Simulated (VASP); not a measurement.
```xyz
6
Lattice="4.4702 0.0000 0.0000 0.0000 4.4702 0.0000 0.0000 0.0000 2.9916" Properties=species:S:1:pos:R:3 pbc="T T T"
Mg     4.4702     0.0000     0.0000
Mg     2.2351     2.2351     1.4958
H      1.3603     1.3603     2.9916
H      3.5954     0.8748     1.4958
H      0.8748     3.5954     1.4958
H      3.1098     3.1098     0.0000
```

Calculation: PBEsol GGA, VASP's PBE PAW potentials (set 64) (plane waves; VASP). Settings: 480 eV cut-off, 8×8×10 Γ-centred mesh, Gaussian smearing of 0.050 eV, potentials Mg H.

Each row applies one change to this cell, which was relaxed at other settings and keeps the small stress of the first row; at a fixed cut-off the stress holds a Pulay part, so it need not integrate to ΔE exactly. Stress is in GPa, positive when the cell is compressed; gaps are those on the k-mesh, and 0.00 means metallic.

```tsv
change	ΔE (meV/atom)	σxx	σyy	σzz	largest shear component, with its sign (GPa)	largest force (eV/Å)	gap (eV)
none	0.0	0.04	0.04	0.51	0.00	0.001	3.56
shear strain γ_xy = +0.5 % with the ions relaxed	0.0	0.04	0.04	0.51	-0.27	0.003	3.54
shear strain γ_xy = -0.5 % with the ions relaxed	0.0	0.04	0.04	0.51	0.27	0.003	3.54
shear strain γ_xy = +1.0 % with the ions relaxed	0.2	0.04	0.04	0.51	-0.54	0.000	3.52
shear strain γ_xy = -1.0 % with the ions relaxed	0.2	0.04	0.04	0.51	0.54	0.000	3.52
shear strain γ_xy = +1.5 % with the ions relaxed	0.4	0.05	0.05	0.52	-0.81	0.000	3.49
shear strain γ_xy = -1.5 % with the ions relaxed	0.4	0.05	0.05	0.52	0.81	0.000	3.49
shear strain γ_xy = +2.0 % with the ions relaxed	0.7	0.06	0.06	0.53	-1.07	0.000	3.47
shear strain γ_xy = -2.0 % with the ions relaxed	0.7	0.06	0.06	0.53	1.07	0.000	3.47
shear strain γ_xy = +2.5 % with the ions relaxed	1.0	0.07	0.07	0.54	-1.34	0.000	3.44
shear strain γ_xy = -2.5 % with the ions relaxed	1.0	0.07	0.07	0.54	1.34	0.000	3.44
shear strain γ_xy = +3.0 % with the ions relaxed	1.5	0.08	0.08	0.55	-1.61	0.001	3.42
shear strain γ_xy = -3.0 % with the ions relaxed	1.5	0.08	0.08	0.55	1.61	0.001	3.42
```

Failed runs are left out, and for metals the shear rows, which the mesh's noise covers.

The compound is MgH2 in the rutile structure.
